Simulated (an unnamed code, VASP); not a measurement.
# Te2Pt in two plane-wave programs

One calculation is typed for both programs; each brings its own data sets. How far apart do they land? The cell is taken from a series of runs on this material, whose earlier steps may have relaxed, scaled, displaced or heated it; both programs get it as it stands.

Main program and level: unnamed code; plane waves, with VASP 6.6.1 beside it; PBE.

## 1. Starting point

The cell holds 3 atoms: 1 Pt and 2 Te. Cell: a = 3.786 Å, b = 3.786 Å, c = 31.000 Å, α = 90.0°, β = 90.0°, γ = 120.0°. Vacuum lies along c.

As a file:

```cif
data_structure
_symmetry_space_group_name_H-M 'P 1'
_symmetry_Int_Tables_number 1
_cell_length_a 3.7865
_cell_length_b 3.7865
_cell_length_c 31.0000
_cell_angle_alpha 90.000
_cell_angle_beta 90.000
_cell_angle_gamma 120.000
_cell_volume 384.91
loop_
_atom_site_label
_atom_site_type_symbol
_atom_site_fract_x
_atom_site_fract_y
_atom_site_fract_z
_atom_site_occupancy
Pt1 Pt 0.33333 0.66667 0.32258 1
Te2 Te 0.66667 0.33333 0.37459 1
Te3 Te 0.66667 0.33333 0.27058 1
```

## 2. The unnamed code: zone-centre phonons, PBE

The unnamed code runs on its PAW soft_1 files.

Second derivatives magnify differences that forces hide, and they need a tight electronic threshold.

The input, input.yaml:

```yaml
crystal:
  lattice:
    - [3.7864700507, 0.0, 0.0]
    - [-1.8932350254, 3.2791792546, 0.0]
    - [0.0, 0.0, 31.0]
  atoms:
    - { symbol: Pt, position: [0.3333333333, 0.6666666667, 0.3225806452] }
    - { symbol: Te, position: [0.6666666667, 0.3333333333, 0.3745858595] }
    - { symbol: Te, position: [0.6666666667, 0.3333333333, 0.2705754309] }
  periodic: [true, true, false]
kpoints:
  mp_grid: { grid: [12, 12, 1] }
hamiltonian:
  xc: pbe
  pseudopotentials: { kind: paw, paw: { folder: soft_1 } }
scf:
  occupations: { method: methfessel_paxton, width: 0.2 }
output:
  eigenvalues: true
phonons:
  method: dfpt
```

On the command line:

```console
$ dft run input.yaml --threads 4 --pin off --max-ram 16384MiB --backend cpu --events-out ev --progress --plain --runs-dir out
```

Numbers of over 12 decimals in the logs are rounded to 6 here.

Log:

```text
Warning: crystal.symmetry: narrowed to the stabiliser of the run's FFT grids — unitary ops 12 → 6. A phonons.method: dfpt run fills in the rows of the dynamical matrix that it does not solve by its symmetry operations, which is exact only for operations that map its FFT grids onto themselves: filled in by any other, the frequencies could depend on the order in which like atoms are typed, or, by more than the grids' own error, on where the crystal sits among the grids' points. Excluded: 6 operations. The run can therefore solve more perturbations, solve them on more k-points, or both, and cost more. [rest of the remark cut]
Engine: dft, aarch64-unknown-linux-gnu
Pseudopotentials: kind: paw
Pseudopotential: Pt, paw, valence charge 18, recommended cutoff 420 eV (normal), soft_1/Pt.paw
Pseudopotential: Te, paw, valence charge 16, recommended cutoff 420 eV (normal), soft_1/Te.paw
Functional definition: PBE
  parameter kappa = 0.804
  parameter beta = 0.066725
  exchange = pbe_x(kappa = kappa, mu = beta*pi^2/3)
  correlation = pbe_c(beta = beta)
Crystal: 3 atoms, lattice volume = 384.912 Å³
Basis set: ecut = 420 eV, 7579 PW (Γ), exchange–correlation on 54×54×432 points (8 copies of the dense FFT grid, shifted against one another)
Bands: 30, of which v1, the nominal top of the filled ones, is band 25 counted from 1 (24 counted from 0)
Symmetry: 12 space group operations
k-points: 43 of 144 (irreducible under 2 space group operations, time reversal used)
Non-local potential: Pt, projectors of the file, l = 0: 3, l = 1: 2, l = 2: 2, l = 3: 1
Non-local potential: Te, projectors of the file, l = 0: 2, l = 1: 2, l = 2: 2, l = 3: 1
PAW form: soft (Blöchl's): semilocal exchange-correlation on the pseudo side does not see the compensation charge
PAW one-centre angular grid: Pt, 590 points (default); XC on 64 Gauss nodes
PAW one-centre angular grid: Te, 590 points (default); XC on 64 Gauss nodes
Initial density: superposition of atomic densities (neutral atoms: chi_scale 0, normalization atom)
Initial wavefunctions: pseudopotential atomic-orbital guess
Functional: x = pbe(κ = 0.804, μ = 0.219515), c = pbe(β = 0.066725)
iter 1 solved again at ethr=2.67e-3 eV; its pass at ethr=3.10e-3 eV (dr2=1.33e0 eV) is discarded
SCF iter   1: F=—  HF=-26485.270936 eV  |F-HF|=—  |Δ(HF+E_count)|=         —  Δρ=2.05e-2  dr2=1.34e0  ethr=2.67e-3  ⟨swp⟩=1.4  Hψ=10635  notcnv=0
preconditioner: auto → LDOS  [metal: Δε(μ)=0.048 eV  Ē_g=8.103 eV  σ=0.200 eV  W_gap=0.20  n_scr=36 (ndim 8)  ℏωp=8.9 eV  f_vac=0.760  D(μ)=2.89/eV (n_scr^D=10)  β→1.0]
SCF iter   2: F=—  HF=-26485.048813 eV  |F-HF|=—  |Δ(HF+E_count)|=   2.22e-1  S|Δr|=    0.00e0  Δρ=6.91e-3  dr2=3.17e-1  ethr=2.67e-3  ⟨swp⟩=4.3  Hψ=3624  notcnv=0
SCF iter   3: F=—  HF=-26484.975374 eV  |F-HF|=—  |Δ(HF+E_count)|=   7.34e-2  S|Δr|=    0.00e0  Δρ=3.58e-3  dr2=6.42e-2  ethr=6.35e-4  ⟨swp⟩=3.0  Hψ=3477  notcnv=0  defer=5
SCF iter   4: F=—  HF=-26484.963437 eV  |F-HF|=—  |Δ(HF+E_count)|=   1.19e-2  S|Δr|=    0.00e0  Δρ=1.41e-3  dr2=1.40e-2  ethr=1.28e-4  ⟨swp⟩=4.0  Hψ=2945  notcnv=0  defer=5
SCF iter   5: F=—  HF=-26484.962150 eV  |F-HF|=—  |Δ(HF+E_count)|=   1.29e-3  S|Δr|=    0.00e0  Δρ=3.40e-4  dr2=1.12e-3  ethr=2.79e-5  ⟨swp⟩=2.6  Hψ=2228  notcnv=0  defer=5
SCF iter   6: F=—  HF=-26484.962225 eV  |F-HF|=—  |Δ(HF+E_count)|=   7.52e-5  S|Δr|=    0.00e0  Δρ=1.06e-4  dr2=8.12e-5  ethr=2.23e-6  ⟨swp⟩=2.2  Hψ=1922  notcnv=0  defer=5
SCF iter   7: F=—  HF=-26484.962231 eV  |F-HF|=—  |Δ(HF+E_count)|=   6.55e-6  S|Δr|=    0.00e0  Δρ=2.23e-5  dr2=2.96e-6  ethr=1.62e-7  ⟨swp⟩=3.6  Hψ=2485  notcnv=0  defer=5
SCF iter   8: F=—  HF=-26484.962332 eV  |F-HF|=—  |Δ(HF+E_count)|=   1.01e-4  S|Δr|=    0.00e0  Δρ=6.85e-6  dr2=3.22e-7  ethr=5.92e-9  ⟨swp⟩=3.2  Hψ=2566  notcnv=0  defer=5
SCF iter   9: F=—  HF=-26484.962332 eV  |F-HF|=—  |Δ(HF+E_count)|=   1.44e-7  S|Δr|=    0.00e0  Δρ=2.00e-6  dr2=2.67e-8  ethr=6.44e-10  ⟨swp⟩=3.8  Hψ=3018  notcnv=0  defer=5
SCF iter  10: F=—  HF=-26484.962333 eV  |F-HF|=—  |Δ(HF+E_count)|=   4.18e-9  S|Δr|=    0.00e0  Δρ=6.11e-7  dr2=3.38e-9  ethr=5.35e-11  ⟨swp⟩=2.9  Hψ=2484  notcnv=0  defer=5
SCF iter  11: F=—  HF=-26484.962333 eV  |F-HF|=—  |Δ(HF+E_count)|=   2.82e-9  S|Δr|=    0.00e0  Δρ=1.90e-7  dr2=4.10e-10  ethr=6.76e-12  ⟨swp⟩=3.0  Hψ=2713  notcnv=0  defer=5
SCF iter  12: F=—  HF=-26484.962333 eV  |F-HF|=—  |Δ(HF+E_count)|=   1.86e-9  S|Δr|=    0.00e0  Δρ=8.89e-8  dr2=3.80e-11  ethr=1.00e-12  ⟨swp⟩=3.1  Hψ=2611  notcnv=0  defer=5
SCF iter  13: F=-26484.962333 eV  HF=-26484.962333 eV  |F-HF|=3.64e-11  |Δ(HF+E_count)|=  5.60e-10  S|Δr|=    0.00e0  Δρ=3.65e-8  dr2=7.87e-12  ethr=1.00e-12  ⟨swp⟩=16.3  Hψ=10153  notcnv=0
SCF 1 converged in 13 iterations: F = -26484.962333 eV  dr2 = 7.87e-12
  greatest PAW one-centre occupation: 1.000 electrons in one spin orbital (limit 2), on the Pt atom at site 0 (counted from 0), in its partial waves of l = 0
DFPT response loops at Γ: preconditioner auto → none (partly filled bands, converged f_vac=0.762); β = 0.50; Broyden in place of MSR1
SCF converged after 13 iterations
Stability not checked: this state was not tested for a lower state beside it, because cold or Methfessel-Paxton smearing, or corrected tetrahedra, fill the levels in a way that the test cannot read (fill_not_monotonic; see scf.lower_state_search)
Free energy (F): -26484.962333 eV
Harris-Foulkes:  -26484.962333 eV  (|F-HF|=3.64e-11)
Internal energy: -26484.953246 eV  (E = F + TS)
E sigma→0 (E₀):  -26484.960061 eV
Entropy (-TS):   -0.009086 eV (-3.029 meV/atom)
Fermi energy:    -4.165301 eV
Step filling:    the computed levels leave a gap of 0.0435 eV = 0.2 smearing widths at the electron count; against every level under it full and every level over it empty, smearing changes F+E_penalty+E_count by -1.449 meV and its σ→0 estimate by +0.822 meV
--- Per-component energies (eV) ---
  E_band       = -1587.614703
  E_kinetic    = 941.897702
  E_local      = -117340.665963  (includes V_loc(G=0)·N_el)
  E_nonlocal   = 334.099868
  E_hartree    = 58029.326431
  E_xc         = -477.122298
  E_vxc        = -474.917727  (∫ρ·V_xc dr)
  E_paw        = -18824.835201  (= ΣΔE_a)
  E_vpaw       = -1106.683138  (= ΣTr[D̂ρ^β])
  E_aug_tail   = 0.001246  (compensation charges beyond the density's cutoff)
  E_ewald      = 50852.344968
  E_smearing   = -0.009086  (= −TS)
  E_closure    = -0.000000  (closes the sum)
  Σ components = -26484.962333   (vs F -26484.962333, Δ=0.00e0)
--- Band table (eV; the first three rows and the last of 43) ---
  k-point 0: bands = [... 21 lower, -7.0001, -5.8051, -2.9988, -2.9988, -2.9960, -2.9960, -1.2270 (-1.2271°), -0.3830, ... 1 higher]
  k-point 1: bands = [... 21 lower, -7.0478, -5.6936, -3.5276, -3.4022, -3.2008, -2.9745, -0.8928 (-0.8931°), -0.2791, ... 1 higher]
  k-point 2: bands = [... 21 lower, -7.2040, -5.5278, -4.4052, -4.0883, -3.7028, -2.9148, -0.4928 (-0.4933°), 0.0076, ... 1 higher]
  k-point 42: bands = [... 21 lower, -7.4350, -6.8473, -6.7041, -5.3251, -4.1111, -2.8949, -0.9854, 0.6105, ... 1 higher]
  ° read free of the cell's end (the report's vacuum.weakly_bound_levels)
--- Phonons (Γ-DFPT): 6 representative perturbations + reference, on 43 of 144 k-points (Σ response iterations 31) ---
  ASR residual: 1.518e-4 → 0.000e0 eV/Å²; symmetrization residual: 1.085e-4 eV/Å²
  The last average, over the group as it would stand without the narrowing to the FFT grids, took up to 5.854e-6 eV/Å² of the zone centre's force constants
  ASR residual per site (eV/Å²): 1.52e-4 7.46e-5 6.21e-5
  Γ frequencies (cm⁻¹): 0.00 0.00 0.00 89.51 89.51 112.57 123.63 123.63 139.92
  non-analytic LO–TO correction: not included (Born effective charges unavailable; polar crystals: no LO–TO splitting at Γ)
```

Run time: 2.4 min. Hardware: 4 threads of Arm Neoverse V1, shared host; peak memory 1.9 GiB.

Reading the cycles: dr2 is the Hartree energy of the density residual (eV), the measure of convergence; HF is the Harris–Foulkes estimate of the energy, which meets the free energy F at convergence.

[end of part 1 of 2]

[Lines on the potential files, build, host, timing and source positions are cut from VASP's logs without a mark.]

[Logs are printed without paths, hosts, clocks, repeated set-up lines and the standing remarks that a program may print on its own settings, such as how far it seeks lower states.]

[Hosts, paths, dates, database ids (printed as entryN), source tags and the programs' standing remarks are cut or masked in the printed files.]

[VASP runs that did not converge can be left out without a line of their own.]
